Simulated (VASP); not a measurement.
These are PBEsol GGA, VASP's PBE PAW potentials (set 64) (plane waves; VASP 6.6.1) values and carry that method's errors.

A VASP calculation is set up with these files.

### INCAR
```
# general
SYSTEM = Mg(AlC)2
PREC   = Accurate
ENCUT  = 400   # plane-wave cut-off (eV)
LREAL  = .False.   # projection in real space or not
LASPH  = .True.

# electronic loop
EDIFF  = 1E-6
NELM   = 100
ALGO   = Normal

# smearing
ISMEAR = 0
SIGMA  = 0.01

# functional
GGA    = PS   # PBEsol

# ions
ISIF   = 2

# output
LWAVE  = .False.
LCHARG = .False.
```

KPOINTS:
```
K-points
0
gamma
  8 8 4
```

POSCAR:
```
Mg(AlC)2
1
    3.3469110000     0.0000000000     0.0000000000
   -1.6734550000     2.8985100000     0.0000000000
    0.0000000000     0.0000000000     5.7485940000
Mg Al C
1 2 2
Direct
  0.0000000000   0.0000000000   0.0000000000
  0.6666670000   0.3333330000   0.3500100000
  0.3333330000   0.6666670000   0.6499900000
  0.3333330000   0.6666670000   0.2700800000
  0.6666670000   0.3333330000   0.7299200000
```

POTCAR, in this order: Mg Al C (PBE.64 set). Program: vasp_std.

At this cut-off the stress carries a Pulay error, which pulls relaxed volumes low.

Task: Predict the energy per atom (σ→0), pressure, largest force.

Result: 
| Quantity | Value |
|---|---|
| energy per atom (σ→0) | -5.921 eV/atom |
| pressure | 2.86 GPa |
| largest force | 0.177 eV/Å |

File OSZICAR:
```
...
DAV:   7    -0.296486386369E+02    0.10447E+00   -0.63017E-01  1008   0.549E+00    0.209E+00
DAV:   8    -0.296082924125E+02    0.40346E-01   -0.68789E-02  1000   0.218E+00    0.292E-01
DAV:   9    -0.296065052330E+02    0.17872E-02   -0.10222E-02  1012   0.682E-01    0.134E-01
DAV:  10    -0.296064289202E+02    0.76313E-04   -0.40891E-04  1052   0.158E-01    0.699E-02
DAV:  11    -0.296064249565E+02    0.39637E-05   -0.50635E-05   992   0.558E-02    0.242E-02
DAV:  12    -0.296064223239E+02    0.26326E-05   -0.30862E-05  1060   0.341E-02    0.709E-03
DAV:  13    -0.296064217202E+02    0.60367E-06   -0.14792E-06   592   0.880E-03
   1 F= -.29606422E+02 E0= -.29606422E+02  d E =-.263506E-17
```

The structure comes from a computed database's Al2MgC2 entry (P-3m1), with its cell rescaled, so the pressure isn't that of the entry's own cell; how it stands against other phases isn't given here. The cell was not relaxed at this level.
